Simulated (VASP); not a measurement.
VASP runs on SiSnPd$_{5}$ (space group P4/mmm) share one base input (PBEsol GGA, plane waves, VASP's PBE PAW potentials (set 64)) and change the settings named in each case.

File KPOINTS:
```
Automatic mesh
0
Gamma
7 7 4
0 0 0
```

INCAR:
```
SIGMA  =  0.05   # width (eV)
LREAL  =  .FALSE.   # projection in real space or not
PREC  =  Accurate
ISIF  =  2   # forces and stress, cell fixed
LWAVE  =  .FALSE.
LASPH  =  .TRUE.   # aspherical one-centre terms
ALGO  =  Normal
ISMEAR  =  0   # Gaussian
LCHARG  =  .FALSE.
LMAXMIX  =  4
NELM  =  100
ENCUT  =  300
GGA  =  PS   # PBEsol
SYSTEM  =  SiSnPd5
EDIFF  =  1E-6
```

### POSCAR
```
SiSnPd5
1
    3.9816200000     0.0000000000     0.0000000000
    0.0000000000     3.9816200000     0.0000000000
    0.0000000000     0.0000000000     6.9375100000
Si Sn Pd
1 1 5
Direct
  0.0000000000   0.0000000000   0.5000000000
  0.5000000000   0.5000000000   0.0000000000
  0.0000000000   0.0000000000   0.0000000000
  0.5000000000   0.0000000000   0.7047900000
  0.5000000000   0.0000000000   0.2952100000
  0.0000000000   0.5000000000   0.7047900000
  0.0000000000   0.5000000000   0.2952100000
```

POTCAR, in this order: Si Sn_d Pd (PBE.64 set). Program: vasp_std.

```
change                                                                                                                                                                          E(σ→0) (eV/atom)  pressure (GPa)  largest force (eV/Å)  −TS (eV)
------------------------------------------------------------------------------------------------------------------------------------------------------------------------------  ----------------  --------------  --------------------  --------
base run                                                                                                                                                                                 -6.3361           -4.02                 0.016   -0.0023
GGA removed, POTCAR Si Sn_d Pd (LDA.64 set)                                                                                                                                              -6.7711             [?]                   [?]       [?]
GGA_COMPAT = .FALSE., LNONCOLLINEAR = .TRUE., LSORBIT = .TRUE., MAGMOM = 0.0 0.0 0.0 0.0 0.0 0.0 0.0 0.0 0.0 0.0 0.0 0.0 0.0 0.0 0.0 0.0 0.0 0.0 0.0 0.0 0.0, program vasp_ncl           -6.3669             [?]                   [?]       [?]
KPOINTS 5×5×3 Γ-centred mesh                                                                                                                                                             -6.3393           -4.10                 0.020   -0.0029
```

Question: What belongs in the gaps?

Answer: 
- GGA removed, POTCAR Si Sn_d Pd (LDA.64 set), pressure (GPa): -8.17
- GGA removed, POTCAR Si Sn_d Pd (LDA.64 set), largest force (eV/Å): 0.027
- GGA removed, POTCAR Si Sn_d Pd (LDA.64 set), −TS (eV): -0.0026
- GGA_COMPAT = .FALSE., LNONCOLLINEAR = .TRUE., LSORBIT = .TRUE., MAGMOM = 0.0 0.0 0.0 0.0 0.0 0.0 0.0 0.0 0.0 0.0 0.0 0.0 0.0 0.0 0.0 0.0 0.0 0.0 0.0 0.0 0.0, program vasp_ncl, pressure (GPa): -4.01
- GGA_COMPAT = .FALSE., LNONCOLLINEAR = .TRUE., LSORBIT = .TRUE., MAGMOM = 0.0 0.0 0.0 0.0 0.0 0.0 0.0 0.0 0.0 0.0 0.0 0.0 0.0 0.0 0.0 0.0 0.0 0.0 0.0 0.0 0.0, program vasp_ncl, largest force (eV/Å): 0.018
- GGA_COMPAT = .FALSE., LNONCOLLINEAR = .TRUE., LSORBIT = .TRUE., MAGMOM = 0.0 0.0 0.0 0.0 0.0 0.0 0.0 0.0 0.0 0.0 0.0 0.0 0.0 0.0 0.0 0.0 0.0 0.0 0.0 0.0 0.0, program vasp_ncl, −TS (eV): -0.0024

Energies of different potentials or functionals have different zeros.  Unless said otherwise, spin-orbit coupling is left out, though it shifts the bands of the heavy elements here. At 300 eV the pressure can carry a Pulay error.

Left out are runs that ran out of time, are held back, or changed the cell or the kind of run, fixed moments of cells without a moment, rows past the twelfth, gaps on odd meshes, pressures of charged cells and columns that move by less than the noise.

The structure comes from a computed database's SiSnPd5 entry (P4/mmm); how it stands against other phases isn't given here. The cell was not relaxed at this level.
